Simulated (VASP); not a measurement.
# HoTe (Fm-3m) in VASP: single point with LDA+U

Aim: the single point of HoTe with LDA+U.

All numbers are computed with VASP 6.6.1; they aren't measurements. Logs are shortened: lines on timing, memory, paths and dates and some standing lists are left out, and cuts for length are marked.

### 1 Starting point

The structure is cubic, space group Fm-3m (No. 225). The conventional cell has a = 6.072 Å, b = 6.072 Å, c = 6.072 Å, α = 90.00°, β = 90.00°, γ = 90.00°. Around Ho (site symmetry m-3m) lie 6 Te at 3.04 Å. Te (site symmetry m-3m) is surrounded by 6 Ho at 3.04 Å.

The cell comes from a database or a generator and needn't be the stable form of this composition.

### 2 Single point, LDA+U, collinear spin, typed start

Contents of INCAR:

```
PREC = Accurate ; ENCUT = 520
EDIFF = 1E-6 ; ISMEAR = 0
SIGMA = 0.05 ; LREAL = F
LASPH = T ; NELM = 150
ALGO = Normal ; ISIF = 2
LWAVE = F ; LCHARG = F
ISPIN = 2 ; MAGMOM = 4 0
LORBIT = 11 ; LMAXMIX = 6
LDAU = T ; LDAUTYPE = 2
LDAUL = 3 -1 ; LDAUU = 1 0
LDAUJ = 0 0 ; LDAUPRINT = 1
GGA = CA ; NBANDS = 24
```

Contents of KPOINTS:

```
Automatic mesh
0
Gamma
  5 5 5
```

Contents of POSCAR:

```
HoTe
1.0
    0.0000000000      3.0359996100      3.0359996100
    3.0359996100      0.0000000000      3.0359996100
    3.0359996100      3.0359996100      0.0000000000
Ho Te
1 1
Direct
    0.5000000000      0.5000000000      0.5000000000
    0.0000000000      0.0000000000      0.0000000000
```

Potentials or basis: VASP PAW PBE potentials, release 64 (Ho, Te).

Started as:

```console
$ cat potpaw_PBE.64/Ho/POTCAR potpaw_PBE.64/Te/POTCAR > POTCAR
$ mpirun -np 1 vasp_std > vasp.out
```

OUTCAR:

```text
PREC = Accurate
   ENCUT = 520
   EDIFF = 1E-6
   ISMEAR = 0
   LREAL = F
   LASPH = T
   NELM = 150
   ISIF = 2
   ISPIN = 2
   LORBIT = 11
   GGA = CA

 ion  position               nearest neighbor table
   1  0.500  0.500  0.500-   2 3.04   2 3.04   2 3.04   2 3.04   2 3.04   2 3.04
   2  0.000  0.000  0.000-   1 3.04   1 3.04   1 3.04   1 3.04   1 3.04   1 3.04

  LATTYP: Found a face centered cubic cell.
 ALAT       =     6.0719992200

  Lattice vectors:

 A1 = (   0.0000000000,   3.0359996100,   3.0359996100)
 A2 = (   3.0359996100,   0.0000000000,   3.0359996100)
 A3 = (   3.0359996100,   3.0359996100,   0.0000000000)

Analysis of symmetry for initial positions (statically):
=====================================================================
 Subroutine PRICEL returns:
 Original cell was already a primitive cell.

 Routine SETGRP: Setting up the symmetry group for a
 face centered cubic supercell.

 Subroutine GETGRP returns: Found 48 space group operations
 (whereof 48 operations were pure point group operations)
 out of a pool of 48 trial point group operations.

The static configuration has the point symmetry O_h .

Analysis of symmetry for dynamics (positions and initial velocities):
=====================================================================
 Subroutine PRICEL returns:
 Original cell was already a primitive cell.

 Routine SETGRP: Setting up the symmetry group for a
 face centered cubic supercell.

 Subroutine GETGRP returns: Found 48 space group operations
 (whereof 48 operations were pure point group operations)
 out of a pool of 48 trial point group operations.

The dynamic configuration has the point symmetry O_h .

Analysis of structural, dynamic, and magnetic symmetry:
=====================================================================
 Subroutine PRICEL returns:
 Original cell was already a primitive cell.

 Routine SETGRP: Setting up the symmetry group for a
 face centered cubic supercell.

 Subroutine GETGRP returns: Found 48 space group operations
 (whereof 48 operations were pure point group operations)
[... 165 lines left out ...]
  o =  0.9870  v =  0.0007  0.0000  0.0006 -0.9857 -0.1030  0.0000  0.1330  0.0000  0.0000  0.0000  0.0000  0.0000  0.0000  0.0000      0.0000  0.0000  0.0000  0.0000  0.0000  0.0000  0.0000  0.0000  0.0000  0.0000  0.0000  0.0000  0.0000  0.0000
  o =  0.9870  v =  0.0070  0.0000  0.0054  0.1683 -0.6036 -0.0000  0.7793  0.0000  0.0000  0.0000  0.0000  0.0000  0.0000  0.0000      0.0000  0.0000  0.0000  0.0000  0.0000  0.0000  0.0000  0.0000  0.0000  0.0000  0.0000  0.0000  0.0000  0.0000
  o =  0.9870  v = -0.7905  0.0000 -0.6123  0.0006 -0.0054 -0.0000  0.0070  0.0000  0.0000  0.0000  0.0000  0.0000  0.0000  0.0000      0.0000  0.0000  0.0000  0.0000  0.0000  0.0000  0.0000  0.0000  0.0000  0.0000  0.0000  0.0000  0.0000  0.0000
  o =  0.9880  v = -0.0000 -1.0000 -0.0000 -0.0000 -0.0000  0.0000  0.0000  0.0000  0.0000  0.0000  0.0000  0.0000  0.0000  0.0000      0.0000  0.0000  0.0000  0.0000  0.0000  0.0000  0.0000  0.0000  0.0000  0.0000  0.0000  0.0000  0.0000  0.0000

 number of electron      27.0000010 magnetization       3.3832638

 Free energy of the ion-electron system (eV)
  ---------------------------------------------------
  ext. energy  EPLUGINS =         0.00000000
  ---------------------------------------------------
  free energy    TOTEN  =       -13.10334242 eV

  energy without entropy =      -13.09322834  energy(sigma->0) =      -13.09828538

 E-fermi :   5.9348     XC(G=0): -10.4853

 val. band max:        5.9307344067   @ k =  -0.4000   0.2000   0.0000
 cond. band min:       5.9503781790   @ k =   0.2000   0.0000   0.0000
 fundamental gap:      0.0196437722
 Fermi energy:         5.9348323585

 spin component 1

 k-point     1 :       0.0000    0.0000    0.0000
  band No.  band energies     occupation
      1     -42.2647      1.00000
      2     -17.4847      1.00000
      3     -17.4847      1.00000
      4     -17.4847      1.00000
      5      -6.9856      1.00000
      6       2.1755      1.00000
[... 259 lines left out ...]
     23      13.8463      0.00000
     24      15.1257      0.00000
 Fermi energy:         5.9348323585

 spin component 2

 k-point     1 :       0.0000    0.0000    0.0000
  band No.  band energies     occupation
      1     -40.8848      1.00000
      2     -16.5025      1.00000
      3     -16.5025      1.00000
      4     -16.5025      1.00000
      5      -6.9795      1.00000
      6       3.9630      1.00000
[... 259 lines left out ...]
     23      14.0332      0.00000
     24      15.2980      0.00000

------------------------ aborting loop because EDIFF is reached ----------------------------------------

  FORCE on cell =-STRESS in cart. coord.  units (eV):
  Direction    XX          YY          ZZ          XY          YZ          ZX
  --------------------------------------------------------------------------------------
  -------------------------------------------------------------------------------------
  Total        0.1001095      0.1001095      0.1001095      0.0000000      0.0000000     -0.0000000
  in kB        2.8658318      2.8658318      2.8658318      0.0000000      0.0000000     -0.0000000
  external PRESSURE =       2.8658318 kB  Pullay stress =       0.0000000 kB

 VOLUME and BASIS-vectors are now :
 -----------------------------------------------------------------------------
  energy-cutoff  :      520.00
  volume of cell :       55.97
      direct lattice vectors                 reciprocal lattice vectors
     0.000000000  3.035999610  3.035999610    -0.164690403  0.164690403  0.164690403
     3.035999610  0.000000000  3.035999610     0.164690403 -0.164690403  0.164690403
     3.035999610  3.035999610  0.000000000     0.164690403  0.164690403 -0.164690403

 POSITION                                       TOTAL-FORCE (eV/Angst)
 -----------------------------------------------------------------------------------
      3.03600      3.03600      3.03600        -0.000000     -0.000000      0.000000
      0.00000      0.00000      0.00000         0.000000      0.000000      0.000000
 -----------------------------------------------------------------------------------
    total drift:                               -0.000000     -0.000000      0.000000

  FREE ENERGIE OF THE ION-ELECTRON SYSTEM (eV)
  ---------------------------------------------------
  free  energy   TOTEN  =       -13.1033424242 eV

  energy  without entropy=      -13.0932283380  energy(sigma->0) =      -13.09828538

 total charge

# of ion       s       p       d       f       tot
--------------------------------------------------
    1        2.049   5.723   0.437  10.389  18.598
    2        1.344   2.167   0.035   0.000   3.546
--------------------------------------------------
tot          3.393   7.890   0.472  10.389  22.144

 magnetization (x)

# of ion       s       p       d       f       tot
--------------------------------------------------
    1        0.002  -0.025   0.005   3.413   3.394
    2       -0.001  -0.007  -0.003   0.000  -0.012
--------------------------------------------------
tot          0.001  -0.033   0.001   3.413   3.382
```

OSZICAR:

```text
N       E                     dE             d eps       ncg     rms          rms(c)
DAV:   1     0.145988254619E+03    0.14599E+03   -0.94336E+03  1432   0.523E+03
DAV:   2     0.891531212905E+01   -0.13707E+03   -0.12790E+03  1336   0.551E+02
DAV:   3    -0.836335677084E+01   -0.17279E+02   -0.16966E+02  1336   0.953E+01
[... 12 lines left out ...]
DAV:  16    -0.131033103478E+02    0.39046E-04   -0.22537E-03  1280   0.116E+00    0.472E-01
DAV:  17    -0.131033370152E+02   -0.26667E-04   -0.69582E-04  1216   0.860E-01    0.871E-02
DAV:  18    -0.131033412713E+02   -0.42561E-05   -0.17173E-05  1744   0.160E-01    0.380E-02
DAV:  19    -0.131033414476E+02   -0.17626E-06   -0.19584E-05  1192   0.912E-02    0.209E-02
DAV:  20    -0.131033426076E+02   -0.11600E-05   -0.87649E-06  1016   0.102E-01    0.370E-02
DAV:  21    -0.131033424242E+02    0.18337E-06   -0.23327E-06   624   0.477E-02
   1 F= -.13103342E+02 E0= -.13098285E+02  d E =-.101141E-01  mag=     3.3837
```

Wall time 28 s (1 thread of Intel Xeon Platinum 8488C (Sapphire Rapids), shared host); peak memory 0.18 GiB.

Results:

```
Free energy                                           : -13.1033 eV
Pressure                                              : 0.3 GPa
Band gap on the k mesh                                : none (metal or under the smearing width)
Net moment                                            : 3.38 μB per cell
Site moments                                          : Ho +3.39; Te -0.01 μB
Valence electrons inside the program's atomic spheres : Ho 18.60; Te 3.55
```

Levels at points of the mesh, in eV from the Fermi level:
Spin up:
```tsv
k point	band 13	band 14	band 15	band 16	band 17	band 18
(0.00, 0.00, 0.00)	-1.38	-1.38	-1.38	0.54	0.54	0.54
```
Spin down:
```tsv
k point	band 8	band 9	band 10	band 11	band 12	band 13	band 14	band 15	band 16	band 17
(0.00, 0.00, 0.00)	-1.97	-0.95	-0.95	-0.95	0.37	0.52	0.52	0.52	0.69	0.69
```

Eigenvalues of the final occupation matrices:
```csv
site,spin,trace,eigenvalues
site 1 f,1,6.91,0.99 0.99 0.99 0.99 0.99 0.99 0.99
site 1 f,2,3.49,0.02 0.18 0.18 0.18 0.97 0.97 0.97
```

Caveat: the magnetic or orbital state may not be the lowest; the PAW data sets were made with another functional, which shifts forces and pressure a little; spin-orbit coupling is left out, which moves the levels of the heavy elements. The state reached can hang on the start; a lower one may exist.
